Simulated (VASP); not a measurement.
VASP runs on ZrC (rock salt) share one base input (PBE GGA, plane waves, VASP's PBE PAW potentials (set 64)) and change the settings named in each case.

File KPOINTS:
```
Automatic mesh
0
Gamma
12 12 12
0 0 0
```

File POSCAR:
```
ZrC
1.0
  0.0000000000   2.2987910000   2.3369170000
  2.3725850000   0.0000000000   2.3369170000
  2.3725850000   2.2987910000   0.0000000000
Zr C
1 1
Cart
  0.0000000000   0.0000000000   0.0000000000
  2.4661075555   2.2987910000   2.3369170000
```

INCAR:
```
SYSTEM = ZrC
PREC = Accurate
ENCUT = 520
EDIFF = 1E-6
NELM = 100
ALGO = Normal
LREAL = .FALSE.
LASPH = .TRUE.
ISMEAR = 1
SIGMA = 0.1
GGA = PE
LMAXMIX = 4
LWAVE = .FALSE.
LCHARG = .FALSE.
ISIF = 2
```

POTCAR, in this order: Zr_sv C (PBE.64 set). Program: vasp_std.

| change | E(σ→0) (eV/atom) | pressure (GPa) | largest force (eV/Å) | −TS (eV) |
|---|---|---|---|---|
| base run | -9.7041 | 6.66 | 0.535 | 0.0001 |
| GGA = 91 | -9.7139 | 7.13 | 0.529 | 0.0001 |
| GGA removed, LMIXTAU = .TRUE., METAGGA = R2SCAN | -17.3353 | 7.26 | 0.496 | 0.0002 |
| GGA = PS | -10.2656 | 0.85 | 0.540 | 0.0001 |
| IVDW = 13 | -9.9579 | 3.15 | 0.530 | 0.0001 |
| IVDW = 11 | -9.9937 | 2.28 | 0.539 | 0.0001 |
| GGA = AM | -10.0267 | 0.06 | 0.540 | 0.0001 |
 Energies of different potentials or functionals have different zeros.

Left out are runs that ran out of time, are held back, or changed the cell or the kind of run, fixed moments of cells without a moment, rows past the twelfth, gaps on odd meshes, pressures of charged cells and columns that move by less than the noise.

The compound is ZrC in the rock salt structure. The cell was not relaxed at this level, it is distorted from the ideal structure.
